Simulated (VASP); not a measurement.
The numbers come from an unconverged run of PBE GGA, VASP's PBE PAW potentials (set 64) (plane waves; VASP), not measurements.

VASP ran on this input.

File KPOINTS:
```
kpoints
0
Gamma
5 5 2
```

### INCAR
```
! general
SYSTEM  = Nd
PREC    = Accurate
ENCUT   = 300
LREAL   = .FALSE.
LASPH   = .TRUE.

! electronic loop
EDIFF   = 1E-6
NELM    = 100
ALGO    = Normal
LMAXMIX = 6

! smearing
ISMEAR  = -1
SIGMA   = 0.03

! functional
GGA     = PE

! spin
ISPIN   = 2

! ions
ISIF    = 2

! output
LWAVE   = .FALSE.
LCHARG  = .FALSE.
LORBIT  = 11
```

**POSCAR**
```
Nd
24.2101540
  0.1558954974   0.0000000000   0.0000000000
 -0.0779477487   0.1350094675   0.0000000000
  0.0000000000   0.0000000000   0.5000000000
Nd
4
direct
  0.0000000000   0.0000000000   0.0000000000
  0.0000000000   0.0000000000   0.5000000000
  0.3333330000   0.6666670000   0.2500000000
  0.6666670000   0.3333330000   0.7500000000
```

POTCAR, in this order: Nd (PBE.64 set). Program: vasp_std. The INCAR's line for the spin-polarised start is left out here.

The run wrote:

OSZICAR:
```
...
DAV:  12    -0.334361383294E+02   -0.19373E+00   -0.20473E+00  3080   0.796E+00    0.668E+01
DAV:  13    -0.341532011426E+02   -0.71706E+00   -0.72349E-01  3104   0.388E+00    0.681E+01
DAV:  14    -0.345121785750E+02   -0.35898E+00   -0.35112E-01  3112   0.257E+00    0.683E+01
DAV:  15    -0.285229534916E+02    0.59892E+01   -0.36341E+00  2544   0.114E+01    0.615E+01
DAV:  16    -0.295108422106E+02   -0.98789E+00   -0.76209E-01  2945   0.623E+00    0.620E+01
DAV:  17    -0.272836941570E+02    0.22271E+01   -0.11892E+00  2856   0.554E+00    0.559E+01
DAV:  18    -0.244086112358E+02    0.28751E+01   -0.60073E+00  2848   0.109E+01    0.308E+01
DAV:  19    -0.242632358799E+02    0.14538E+00   -0.44940E+00  3081   0.857E+00    0.281E+01
DAV:  20    -0.241312686208E+02    0.13197E+00   -0.52233E+00  3017   0.838E+00    0.327E+01
DAV:  21    -0.243705007153E+02   -0.23923E+00   -0.25493E+00  3112   0.579E+00    0.361E+01
DAV:  22    -0.245602954504E+02   -0.18979E+00   -0.18266E+00  3112   0.446E+00    0.416E+01
DAV:  23    -0.238581097275E+02    0.70219E+00   -0.22823E+00  2665   0.115E+01    0.216E+01
DAV:  24    -0.238908725714E+02   -0.32763E-01   -0.21944E+00  3096   0.618E+00    0.137E+01
DAV:  25    -0.240221901499E+02   -0.13132E+00   -0.10040E+00  2994   0.625E+00    0.165E+01
DAV:  26    -0.241201176051E+02   -0.97927E-01   -0.31713E-01  3000   0.215E+00    0.175E+01
DAV:  27    -0.241917099748E+02   -0.71592E-01   -0.17673E-01  3018   0.129E+00    0.187E+01
DAV:  28    -0.241623964711E+02    0.29314E-01   -0.11117E-01  2920   0.141E+00    0.177E+01
DAV:  29    -0.241688123839E+02   -0.64159E-02   -0.57120E-02  2880   0.670E-01    0.178E+01
DAV:  30    -0.240696789529E+02    0.99133E-01   -0.97334E-02  2720   0.170E+00    0.163E+01
DAV:  31    -0.243882951125E+02   -0.31862E+00   -0.16735E+00  2848   0.735E+00    0.284E+01
DAV:  32    -0.246199514861E+02   -0.23166E+00   -0.41094E-01  3058   0.357E+00    0.323E+01
DAV:  33    -0.245496974613E+02    0.70254E-01   -0.20449E-01  3002   0.196E+00    0.305E+01
DAV:  34    -0.243775594782E+02    0.17214E+00   -0.41448E-01  2896   0.309E+00    0.243E+01
DAV:  35    -0.244060396135E+02   -0.28480E-01   -0.15824E-01  2936   0.165E+00    0.230E+01
DAV:  36    -0.244704642605E+02   -0.64425E-01   -0.16219E-01  3041   0.186E+00    0.263E+01
DAV:  37    -0.244200085217E+02    0.50456E-01   -0.26330E-01  2920   0.208E+00    0.198E+01
DAV:  38    -0.243944956274E+02    0.25513E-01   -0.13313E-01  2912   0.235E+00    0.174E+01
DAV:  39    -0.244267865775E+02   -0.32291E-01   -0.51283E-02  3096   0.975E-01    0.172E+01
DAV:  40    -0.244486073868E+02   -0.21821E-01   -0.86496E-02  2976   0.135E+00    0.171E+01
DAV:  41    -0.244665716945E+02   -0.17964E-01   -0.11998E-01  3000   0.137E+00    0.167E+01
DAV:  42    -0.245649737512E+02   -0.98402E-01   -0.58158E-02  2792   0.118E+00    0.185E+01
DAV:  43    -0.245480897115E+02    0.16884E-01   -0.10344E-01  2913   0.137E+00    0.168E+01
DAV:  44    -0.245556830581E+02   -0.75933E-02   -0.72855E-02  3104   0.103E+00    0.160E+01
DAV:  45    -0.245473765664E+02    0.83065E-02   -0.84470E-02  3064   0.106E+00    0.154E+01
DAV:  46    -0.246461811138E+02   -0.98805E-01   -0.59774E-01  3056   0.306E+00    0.238E+01
DAV:  47    -0.247874205002E+02   -0.14124E+00   -0.19829E-01  2922   0.201E+00    0.236E+01
DAV:  48    -0.248446659954E+02   -0.57245E-01   -0.10653E-01  2816   0.125E+00    0.240E+01
DAV:  49    -0.247450978536E+02    0.99568E-01   -0.79366E-02  2753   0.219E+00    0.236E+01
DAV:  50    -0.247796268181E+02   -0.34529E-01   -0.27719E-02  2889   0.722E-01    0.238E+01
DAV:  51    -0.247065407716E+02    0.73086E-01   -0.72469E-01  2832   0.357E+00    0.123E+01
DAV:  52    -0.247375360069E+02   -0.30995E-01   -0.14812E-01  2953   0.202E+00    0.113E+01
DAV:  53    -0.247279975084E+02    0.95385E-02   -0.58456E-02  2936   0.866E-01    0.112E+01
DAV:  54    -0.247000598960E+02    0.27938E-01   -0.36781E-02  2976   0.607E-01    0.107E+01
DAV:  55    -0.246478808722E+02    0.52179E-01   -0.10450E-01  3008   0.172E+00    0.916E+00
DAV:  56    -0.247017854834E+02   -0.53905E-01   -0.15344E+00  2816   0.706E+00    0.705E+00
DAV:  57    -0.249258918666E+02   -0.22411E+00   -0.39013E-01  3008   0.376E+00    0.634E+00
DAV:  58    -0.249034832946E+02    0.22409E-01   -0.15614E-01  3059   0.149E+00    0.627E+00
DAV:  59    -0.248812839134E+02    0.22199E-01   -0.12516E-01  2696   0.217E+00    0.690E+00
DAV:  60    -0.248973691023E+02   -0.16085E-01   -0.45682E-02  3113   0.111E+00    0.696E+00
DAV:  61    -0.232092464169E+02    0.16881E+01   -0.77713E+00  2600   0.176E+01    0.109E+01
DAV:  62    -0.245098811525E+02   -0.13006E+01   -0.12109E+00  2908   0.751E+00    0.798E+00
DAV:  63    -0.246138690786E+02   -0.10399E+00   -0.46760E-01  3112   0.265E+00    0.815E+00
DAV:  64    -0.246925144152E+02   -0.78645E-01   -0.17023E-01  2897   0.169E+00    0.774E+00
DAV:  65    -0.247735624773E+02   -0.81048E-01   -0.16287E-01  2920   0.234E+00    0.726E+00
DAV:  66    -0.248007543879E+02   -0.27192E-01   -0.13418E-01  2993   0.167E+00    0.668E+00
DAV:  67    -0.248527165031E+02   -0.51962E-01   -0.33281E-01  2848   0.370E+00    0.632E+00
DAV:  68    -0.248175396117E+02    0.35177E-01   -0.17015E-01  3064   0.230E+00    0.595E+00
DAV:  69    -0.249018678665E+02   -0.84328E-01   -0.66615E-02  2952   0.120E+00    0.579E+00
DAV:  70    -0.250847911695E+02   -0.18292E+00   -0.86238E-02  2744   0.159E+00    0.520E+00
DAV:  71    -0.254665462139E+02   -0.38176E+00   -0.61465E-01  2792   0.796E+00    0.591E+00
DAV:  72    -0.253849160447E+02    0.81630E-01   -0.19514E-01  2913   0.322E+00    0.702E+00
DAV:  73    -0.253027654211E+02    0.82151E-01   -0.78092E-01  2649   0.735E+00    0.535E+00
DAV:  74    -0.253733447259E+02   -0.70579E-01   -0.69793E-02  2858   0.245E+00    0.490E+00
DAV:  75    -0.253526919679E+02    0.20653E-01   -0.21109E-01  3032   0.432E+00    0.447E+00
DAV:  76    -0.254897471228E+02   -0.13706E+00   -0.28921E-01  2880   0.355E+00    0.424E+00
DAV:  77    -0.254365275653E+02    0.53220E-01   -0.12720E-01  2932   0.320E+00    0.498E+00
DAV:  78    -0.254867889836E+02   -0.50261E-01   -0.61839E-02  3072   0.144E+00    0.449E+00
DAV:  79    -0.255262076863E+02   -0.39419E-01   -0.27990E-02  2971   0.951E-01    0.425E+00
DAV:  80    -0.255627038716E+02   -0.36496E-01   -0.31109E-02  3000   0.117E+00    0.386E+00
DAV:  81    -0.255643385380E+02   -0.16347E-02   -0.74129E-02  2944   0.190E+00    0.339E+00
DAV:  82    -0.255451131524E+02    0.19225E-01   -0.41442E-02  2864   0.172E+00    0.329E+00
DAV:  83    -0.255949509256E+02   -0.49838E-01   -0.37088E-02  2905   0.236E+00    0.332E+00
DAV:  84    -0.255999529131E+02   -0.50020E-02   -0.11018E-02  3048   0.784E-01    0.354E+00
DAV:  85    -0.255501431440E+02    0.49810E-01   -0.22974E-02  2880   0.112E+00    0.358E+00
DAV:  86    -0.255019334111E+02    0.48210E-01   -0.43463E-02  2720   0.171E+00    0.426E+00
DAV:  87    -0.254979341983E+02    0.39992E-02   -0.34314E-02  2888   0.120E+00    0.487E+00
DAV:  88    -0.255036182079E+02   -0.56840E-02   -0.70928E-02  2896   0.201E+00    0.470E+00
DAV:  89    -0.255064295612E+02   -0.28114E-02   -0.37190E-02  3056   0.136E+00    0.417E+00
DAV:  90    -0.255302059704E+02   -0.23776E-01   -0.24355E-02  2904   0.867E-01    0.411E+00
DAV:  91    -0.255578335893E+02   -0.27628E-01   -0.44658E-02  2704   0.158E+00    0.423E+00
DAV:  92    -0.256219854179E+02   -0.64152E-01   -0.30743E-02  3000   0.122E+00    0.363E+00
DAV:  93    -0.256481398381E+02   -0.26154E-01   -0.27014E-02  2720   0.105E+00    0.300E+00
DAV:  94    -0.256588956337E+02   -0.10756E-01   -0.11095E-02  3008   0.595E-01    0.325E+00
DAV:  95    -0.256463391778E+02    0.12556E-01   -0.22421E-02  2896   0.112E+00    0.254E+00
DAV:  96    -0.256416001281E+02    0.47390E-02   -0.19882E-02  2969   0.860E-01    0.169E+00
DAV:  97    -0.256371083459E+02    0.44918E-02   -0.39237E-03  3058   0.420E-01    0.182E+00
DAV:  98    -0.256331689700E+02    0.39394E-02   -0.34251E-03  2968   0.273E-01    0.193E+00
DAV:  99    -0.256342323134E+02   -0.10633E-02   -0.89706E-04  3057   0.113E-01    0.197E+00
DAV: 100    -0.256304433246E+02    0.37890E-02   -0.72897E-04  3024   0.163E-01
   1 F= -.25630443E+02 E0= -.25602350E+02  d E =-.561864E-01  mag=    15.7424
```

**OUTCAR**
```
------------------------ aborting loop EDIFF was not reached (unconverged)  ----------------------------
  FORCE on cell =-STRESS in cart. coord.  units (eV):
  Direction    XX          YY          ZZ          XY          YZ          ZX
  --------------------------------------------------------------------------------------
  Total       -2.0177312     -2.0177314     -0.4517557      0.0000000      0.0000000      0.0000000
  in kB      -21.6477836    -21.6477856     -4.8467847      0.0000000      0.0000000      0.0000000
  external PRESSURE =     -16.0474513 kB  Pullay stress =       0.0000000 kB
  volume of cell :      149.33
      direct lattice vectors                 reciprocal lattice vectors
     3.774254000  0.000000000  0.000000000     0.264953021  0.152970691  0.000000000
    -1.887127000  3.268600000  0.000000000     0.000000000  0.305941382  0.000000000
     0.000000000  0.000000000 12.105077000     0.000000000  0.000000000  0.082609966
 POSITION                                       TOTAL-FORCE (eV/Angst)
 -----------------------------------------------------------------------------------
      0.00000      0.00000      0.00000        -0.000000     -0.000000     -0.000000
      0.00000      0.00000      6.05254        -0.000000     -0.000000     -0.000000
     -0.00000      2.17907      3.02627         0.000000      0.000000     -0.000000
      1.88713      1.08953      9.07881        -0.000000     -0.000000      0.000000
 -----------------------------------------------------------------------------------
    total drift:                                0.000000     -0.000000      0.000000
  FREE ENERGIE OF THE ION-ELECTRON SYSTEM (eV)
  ---------------------------------------------------
  free  energy   TOTEN  =       -25.6304433246 eV

  energy  without entropy=      -25.5742568883  energy(sigma->0) =      -25.60235011

 total charge

# of ion       s       p       d       f       tot
--------------------------------------------------
    1        2.012   5.374   0.490   3.373  11.248
    2        2.012   5.374   0.490   3.373  11.248
    3        2.013   5.375   0.484   3.239  11.111
    4        2.013   5.375   0.484   3.239  11.111
--------------------------------------------------
tot          8.050  21.498   1.948  13.224  44.719

 magnetization (x)

# of ion       s       p       d       f       tot
--------------------------------------------------
    1       -0.010  -0.082   0.141   3.355   3.404
    2       -0.010  -0.082   0.141   3.355   3.404
    3       -0.011  -0.076   0.156   3.223   3.291
    4       -0.011  -0.076   0.156   3.223   3.291
--------------------------------------------------
tot         -0.041  -0.317   0.592  13.155  13.390
```
(Selected blocks of OUTCAR.)

### stdout
```
...
 -----------------------------------------------------------------------------
|                                                                             |
|           W    W    AA    RRRRR   N    N  II  N    N   GGGG   !!!           |
|           W    W   A  A   R    R  NN   N  II  NN   N  G    G  !!!           |
|           W    W  A    A  R    R  N N  N  II  N N  N  G       !!!           |
|           W WW W  AAAAAA  RRRRR   N  N N  II  N  N N  G  GGG   !            |
|           WW  WW  A    A  R   R   N   NN  II  N   NN  G    G                |
|           W    W  A    A  R    R  N    N  II  N    N   GGGG   !!!           |
|                                                                             |
|     The electronic self-consistency was not achieved in the given           |
|     number of steps (NELM). The forces and other quantities evaluated       |
|     might not be reliable so examine the results carefully. If you find     |
|     spurious results, we suggest increasing NELM, if you were close to      |
|     convergence or switching to a different ALGO or adjusting the           |
|     density mixing parameters otherwise.                                    |
|                                                                             |
 -----------------------------------------------------------------------------

 -----------------------------------------------------------------------------
|                                                                             |
|           W    W    AA    RRRRR   N    N  II  N    N   GGGG   !!!           |
|           W    W   A  A   R    R  NN   N  II  NN   N  G    G  !!!           |
|           W    W  A    A  R    R  N N  N  II  N N  N  G       !!!           |
|           W WW W  AAAAAA  RRRRR   N  N N  II  N  N N  G  GGG   !            |
|           WW  WW  A    A  R   R   N   NN  II  N   NN  G    G                |
|           W    W  A    A  R    R  N    N  II  N    N   GGGG   !!!           |
|                                                                             |
|     Your highest band is occupied at some k-points! Unless you are          |
|     performing a calculation for an insulator or semiconductor, without     |
|     unoccupied bands, you have included TOO FEW BANDS!! Please increase     |
|     the parameter NBANDS in file INCAR to ensure that the highest band      |
|     is unoccupied at all k-points. It is always recommended to include      |
|     a few unoccupied bands to accelerate the convergence of                 |
|     molecular-dynamics runs (even for insulators or semiconductors),        |
|     since the presence of unoccupied bands improves wavefunction            |
|     prediction and helps to suppress 'band-crossings'.                      |
|                                                                             |
 -----------------------------------------------------------------------------

   1 F= -.25630443E+02 E0= -.25602350E+02  d E =-.561864E-01  mag=    15.7424
```

The run did not converge; its last values are not results.

At this cut-off the stress carries a Pulay error, which pulls relaxed volumes low.  The run started ferromagnetic, with 3 μB on each Nd atom; no other magnetic order was tried here.

The structure comes from a computed database's Nd entry; how it stands against other phases isn't given here. The cell was not relaxed at this level. The k-mesh is coarse (spacing up to 0.38 per Å, 2π included), so the numbers may not be converged in it. The run is one of a series of settings (SIGMA = 0.03, KPOINTS 5×5×2 Γ-centred mesh against the base run), some of them coarse on purpose. VASP warned that the highest band is occupied, so more bands are needed.
